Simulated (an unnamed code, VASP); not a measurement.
# Te2Pt: VASP beside the unnamed code, part 2 of 2

One calculation is typed for both programs; each brings its own data sets. How far apart do they land? Of the first pair: The structure shown is the start of the unnamed-code relaxation below; VASP solves that cell, so the two are compared at the walk's first step.

VASP 6.6.1 and the unnamed code.

So far: The starting structure; the unnamed code: relaxation, PBE with D3(BJ); VASP: single point, PBE with D3(BJ), start cell, pair 1.

### 3. VASP: single point, PBE with D3(BJ), start cell, pair 1 (continued)

Level of this step: PBE with D3(BJ); plane waves and PAW (Pt, Te) (VASP).

Numbers of over 12 decimals in the logs are rounded to 6 here.

From OUTCAR (step 3):

```text
ion  position               nearest neighbor table
   1  0.333  0.667  0.230-   4 2.66   3 2.66   3 2.66   4 2.66   4 2.66   3 2.66
   2  0.667  0.333  0.371-   5 2.66   5 2.66   6 2.66   6 2.66   5 2.66   6 2.66
   3  1.000  0.000  0.262-   1 2.66   1 2.66   1 2.66   6 3.10   4 3.48   4 3.48   4 3.48
   4  0.667  0.333  0.198-   1 2.66   1 2.66   1 2.66   3 3.48   3 3.48   3 3.48
   5  0.333  0.667  0.403-   2 2.66   2 2.66   2 2.66   6 3.48   6 3.48   6 3.48
   6  1.000  0.000  0.339-   2 2.66   2 2.66   2 2.66   3 3.10   5 3.48   5 3.48   5 3.48

  LATTYP: Found a hexagonal cell.
 ALAT       =     4.0100000000
 C/A-ratio  =    10.0753117207

 Subroutine GETGRP returns: Found 12 space group operations
 (whereof  6 operations were pure point group operations)

The static configuration has the point symmetry C_3v.
 The point group associated with its full space group is D_3d.

 Found     10 irreducible k-points:

   k-points           NKPTS =     10   k-points in BZ     NKDIM =     10   number of bands    NBANDS=     28

   dimension x,y,z NGX =    28 NGY =   28 NGZ =  270
   dimension x,y,z NGXF=    56 NGYF=   56 NGZF=  540

   ENCUT  =  400.0 eV  29.40 Ry    5.42 a.u.   6.54  6.54 65.89*2*pi/ulx,y,z

   NELECT =      44.0000    total number of electrons

 k-points in reciprocal lattice and weights: Automatic mesh
   0.00000000  0.00000000  0.00000000       0.016
   0.12500000  0.00000000  0.00000000       0.094
   0.25000000  0.00000000  0.00000000       0.094
   0.37500000  0.00000000  0.00000000       0.094
   0.50000000  0.00000000  0.00000000       0.047
   0.12500000  0.12500000  0.00000000       0.094
   0.25000000  0.12500000  0.00000000       0.188
   0.37500000  0.12500000  0.00000000       0.188
   0.25000000  0.25000000  0.00000000       0.094
   0.37500000  0.25000000  0.00000000       0.094

 dipolmoment           0.000000      0.000000     -0.000004 electrons x Angstroem

 average (electrostatic) potential at core
       1 -75.8722       2 -75.8722       3 -96.3014       4 -96.0530       5 -96.0530
       6 -96.3014

 E-fermi :  -0.6659

 k-point     1 :       0.0000    0.0000    0.0000
  band No.  band energies     occupation
    ...
     18      -1.8432      2.00000
     19      -1.8432      2.00000
     20      -1.4670      2.00000
     21      -1.4670      2.00000
     22      -0.7246      1.52785
     23       0.7711      0.00000
     24       0.7711      0.00000
     25       1.2109      0.00000
     26       1.2109      0.00000
     27       2.0888      0.00000
    ...

 k-point     2 :       0.1250    0.0000    0.0000
  band No.  band energies     occupation
    ...
     17      -2.5654      2.00000
     18      -2.0418      2.00000
     19      -1.9967      2.00000
     20      -1.9023      2.00000
     21      -1.6554      2.00000
     22      -0.4936      0.06181
     23      -0.0842      0.00002
     24       0.2327      0.00000
     25       0.5447      0.00000
     26       0.9984      0.00000
    ...

 k-point     3 :       0.2500    0.0000    0.0000
  band No.  band energies     occupation
    ...
     19      -2.5812      2.00000
     20      -2.3152      2.00000
     21      -2.0578      2.00000
     22      -1.2244      1.99997
     23      -0.7683      1.77154
     24       0.3469      0.00000
     25       0.3792      0.00000
     26       0.9074      0.00000
     27       2.1296      0.00000
     28       2.5756      0.00000

 Edisp (eV)   -2.53892

  Total       4.24627     4.24627     6.37207     0.00000     0.00000    -0.00000
  in kB      12.09193    12.09193    18.14548     0.00000     0.00000    -0.00000
  external pressure =       14.11 kB  Pullay stress =        0.00 kB

  energy-cutoff  :      400.00
  volume of cell :      562.63
      direct lattice vectors                 reciprocal lattice vectors
     4.010000000  0.000000000  0.000000000     0.249376559  0.143977618  0.000000000
    -2.005000000  3.472762000  0.000000000     0.000000000  0.287955236  0.000000000
     0.000000000  0.000000000 40.402000000     0.000000000  0.000000000  0.024751250

 POSITION                                       TOTAL-FORCE (eV/Angst)
 -----------------------------------------------------------------------------------
     -0.00000      2.31517      9.30025         0.000000      0.000000      0.185577
      2.00500      1.15759     15.00075        -0.000000     -0.000000     -0.185577
      4.01000      0.00000     10.60050        -0.000000      0.000000      0.473359
      2.00500      1.15759      8.00000        -0.000000     -0.000000     -1.076217
     -0.00000      2.31517     16.30100         0.000000      0.000000      1.076217
      4.01000      0.00000     13.70050         0.000000     -0.000000     -0.473359
 -----------------------------------------------------------------------------------
    total drift:                                0.000935     -0.000004     -0.000006

  FREE ENERGIE OF THE ION-ELECTRON SYSTEM (eV)
  ---------------------------------------------------
  free  energy   TOTEN  =       -29.0488569108 eV

  energy  without entropy=      -29.0298556918  energy(sigma->0) =      -29.03935630

 vacuum level on the upper side and lower side of the slab         3.443         3.443

 total charge
# of ion       s       p       d       tot
------------------------------------------
    1        0.688   0.696   8.130   9.514
    2        0.688   0.696   8.130   9.514
    3        1.410   1.884   0.074   3.368
    4        1.388   1.905   0.065   3.358
    5        1.388   1.905   0.065   3.358
    6        1.410   1.884   0.074   3.368
--------------------------------------------------
tot          6.972   8.970  16.536  32.479

[... 3 further parts left out ...]
```

### 4. Comparison

Known differences besides the potentials themselves: the unnamed code cuts the interaction across the vacuum, VASP repeats the sheet with a dipole correction (LDIPOL); the data sets hold 100 valence electrons in the unnamed code (on its default PAW (the set named soft_2) files) and 44 in VASP; the cutoff is 420 eV in the unnamed code and 400 eV in VASP. Total energies have different zeros and are not compared.

Forces (eV/Å; atoms numbered as in POSCAR):

```
atom       unnamed x, y, z          VASP x, y, z
 Pt1   0.000, 0.000, 0.181   0.000, 0.000, 0.186
 Pt2  0.000, 0.000, -0.181  0.000, 0.000, -0.186
 Te3   0.000, 0.000, 0.481   0.000, 0.000, 0.473
 Te4  0.000, 0.000, -1.091  0.000, 0.000, -1.076
 Te5   0.000, 0.000, 1.091   0.000, 0.000, 1.076
 Te6  0.000, 0.000, -0.481  0.000, 0.000, -0.473
```

The forces differ by 5.7 meV/Å r.m.s., which is 1.4 % of the r.m.s. force of 0.397 eV/Å (both taken over all components). Where the cell holds vacuum, a pressure given here is an average over it and none of the material.

### 5. The unnamed code: relaxation, PBE with D3(BJ)

This run makes the geometry at which the two programs are then compared.

The structure compared here is the end of the unnamed-code relaxation.

This is the run of step 2 again, met here at its other cell.

### 6. VASP: single point, PBE with D3(BJ), relaxed cell, pair 2

The same cell, functional, mesh and smearing now go to VASP, with its own data sets.

Input file INCAR:

```
SYSTEM = Te2Pt
PREC = Accurate
ENCUT = 400
EDIFF = 1E-06
NELM = 120
ISMEAR = -1
SIGMA = 0.05
LREAL = .FALSE.
ALGO = Normal
GGA = PE
IVDW = 12
NBANDS = 28
LASPH = .TRUE.
LORBIT = 11
LWAVE = .FALSE.
LCHARG = .FALSE.
ISIF = 2
LDIPOL = .TRUE.
IDIPOL = 3
DIPOL = 0.5 0.5 0.301
LVHAR = .TRUE.
GGA_COMPAT = .FALSE.
EFERMI = MIDGAP
NELMDL = -8
KPAR = 2
```

Input file POSCAR:

```
Te2Pt
1.0
    3.9798063199      0.0000000000      0.0000000000
   -1.9899031599      3.4466133752      0.0000000000
    0.0000000000      0.0000000000     40.4019997038
Pt Te
2 4
Direct
    0.3333333334      0.6666666668      0.2195284610
    0.6666666668      0.3333333334      0.3819516592
    0.0000000001      0.0000000001      0.2542306326
    0.6666666668      0.3333333334      0.1847728089
    0.3333333334      0.6666666668      0.4167073112
    0.0000000001      0.0000000001      0.3472494876
```

Input file KPOINTS:

```
Automatic mesh
0
Gamma
8 8 1
0 0 0
```

Potentials, in the order of the species: Pt and Te (PBE family, release 64).

Run with:

```
$ mpirun -np 2 vasp_std
```

The log of the run:

```text
[... set-up lines as in an earlier step ...]
 entering main loop
       N       E                     dE             d eps       ncg     rms          rms(c)
DAV:   1     0.309304973323E+03    0.30930E+03   -0.12411E+04   560   0.931E+02
DAV:   2     0.119131490701E+02   -0.29739E+03   -0.28768E+03   852   0.182E+02
DAV:   3    -0.266926090610E+02   -0.38606E+02   -0.37905E+02   688   0.735E+01
DAV:   4    -0.278679576623E+02   -0.11753E+01   -0.11647E+01   764   0.143E+01
[...]
DAV:  26    -0.269176095086E+02   -0.11507E-05   -0.24900E-08   344   0.903E-04    0.422E-04
DAV:  27    -0.269176105973E+02   -0.10886E-05   -0.19517E-08   328   0.538E-04    0.750E-04
DAV:  28    -0.269176111274E+02   -0.53016E-06   -0.17238E-08   340   0.423E-04
   1 F= -.29288204E+02 E0= -.29285468E+02  d E =-.547207E-02
```

OUTCAR, selected parts (step 6):

```text
 Edisp (eV)   -2.37059

  Total      -0.25243    -0.25243    -0.17289    -0.00000     0.00000     0.00000
  in kB      -0.72980    -0.72980    -0.49982    -0.00000     0.00000     0.00000
  external pressure =       -0.65 kB  Pullay stress =        0.00 kB

 POSITION                                       TOTAL-FORCE (eV/Angst)
 -----------------------------------------------------------------------------------
      0.00000      2.29774      8.86939        -0.000000     -0.000000      0.010354
      1.98990      1.14887     15.43161         0.000000      0.000000     -0.010354
      0.00000      0.00000     10.27143         0.000000     -0.000000     -0.020860
      1.98990      1.14887      7.46519         0.000000     -0.000000      0.015448
      0.00000      2.29774     16.83581        -0.000000     -0.000000     -0.015448
      0.00000      0.00000     14.02957        -0.000000      0.000000      0.020860
 -----------------------------------------------------------------------------------
    total drift:                               -0.000000     -0.000001      0.000067

  FREE ENERGIE OF THE ION-ELECTRON SYSTEM (eV)
  ---------------------------------------------------
  free  energy   TOTEN  =       -29.2882041508 eV

  energy  without entropy=      -29.2827320810  energy(sigma->0) =      -29.28546812

[... 1 part as in an earlier step ...]

[... 2 further parts left out ...]
[key lines of the parts left out:]
E-fermi :  -0.8870
```

### 7. Differences

What differs besides the data sets and the points named for the pairs above, as far as they apply: the data sets hold 100 valence electrons in the unnamed code (on its default PAW (the set named soft_2) files) and 44 in VASP. Total energies have different zeros and are not compared.

Both answers:

```csv
quantity,unnamed code,VASP,difference
gap on the k mesh (eV),0.326,0.325,+0.002
```

The largest component of a force difference here is 20 meV/Å. A gap on the mesh is an upper bound, since the band edges may lie between its points; neither run holds spin-orbit coupling, which can move the band edges of a compound of Pt. Where the cell holds vacuum, a pressure given here is an average over it and none of the material.

### 8. Summary of results

```yaml
r_m_s_force_difference_single_point_pbe_with_d3_bj_start_cell_pair_1: 1.4 % of the r.m.s. force
difference_in_gap_on_the_k_mesh_single_point_pbe_with_d3_bj_relaxed_cell_pair_2: 0.0015 eV
r_m_s_force_difference_single_point_pbe_with_d3_bj_relaxed_cell_pair_2: 8.7 meV/Å
```

The r.m.s. force difference is 8.7 meV/Å (single point, PBE with D3(BJ), relaxed cell, pair 2), within the 12 meV/Å picked in this series as the mark of a large difference. The data sets hold unlike numbers of valence electrons (100 in the unnamed code and 44 in VASP), so part of the differences may come from the potentials. How closely two codes agree says nothing of how well the functional describes the real material.

[Lines on the potential files, build, host, timing and source positions are cut from VASP's logs without a mark.]

[Logs are printed without paths, hosts, clocks, repeated set-up lines and the standing remarks that a program may print on its own settings, such as how far it seeks lower states.]

[Hosts, paths, dates, database ids (printed as entryN), source tags and the programs' standing remarks are cut or masked in the printed files.]

[VASP runs that did not converge can be left out without a line of their own.]
